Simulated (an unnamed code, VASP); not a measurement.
**Two plane-wave programs on Ga3Cl**

```xyz
4
Lattice="0.0000 3.9718 0.0000 3.9718 0.0000 0.0000 1.9859 1.9859 -4.5778" Properties=species:S:1:pos:R:3 pbc="T T T"
Ga    1.9859    1.9859    0.0000
Ga    1.9859    3.9718   -2.2889
Ga    3.9718    1.9859   -2.2889
Cl    0.0000    0.0000    0.0000
```

The cell was built by a generator and needn't be a form met in nature.

Alike in both runs: task relaxation of cell and atoms; functional PBE; k mesh 5 × 5 × 5; no spin polarisation.

|  | VASP | unnamed code |
| --- | --- | --- |
| version | VASP 6.6.1 | unnamed code |
| potentials or method | VASP PAW PBE potentials, release 64 (Ga_d, Cl) | PAW plane waves |
| plane-wave cutoff (eV) | 600 | 420 |
| occupations | methfessel-paxton of order 1, width 0.2427 eV | cold, width 0.2427 eV |
| valence electrons in the cell | 46 | 46 |

The unnamed code gave:

- gap on the k mesh at the Fermi level, each at its own relaxed structure (eV): none
- relaxed volume (Å³/atom): 23.06
- relaxed cell length with the largest relative difference (Å): 6.199
- energy change over the relaxation (meV/atom): -144

**Question.** Estimate VASP's values.

**Answer.** gap on the k mesh at the Fermi level, each at its own relaxed structure (eV): none; relaxed volume (Å³/atom): 23.01; relaxed cell length with the largest relative difference (Å): 6.184; energy change over the relaxation (meV/atom): -145.

A gap of «none» marks a metal or a gap that the smearing closes.

Caveats: the volume moved by over 15 % (VASP).

Run times:

|  | VASP | unnamed code |
| --- | --- | --- |
| wall time | not given | 14 s |
| run on | 1 core | 1 thread |
| processor | Intel Xeon Platinum 8375C (Ice Lake) | Intel Xeon 6975P-C (Granite Rapids) |
| launch command | `mpirun -np 1 vasp_std > vasp.out` | `dft run input.yaml --threads 1 --pin off --max-ram 2560MiB --backend cpu --events-out ev --progress --plain --runs-dir out` |

Each time is that of a single run on a host shared with other jobs, which can slow it. The unnamed code's time covers its whole relaxation, of 11 steps. The unnamed code was a development build.
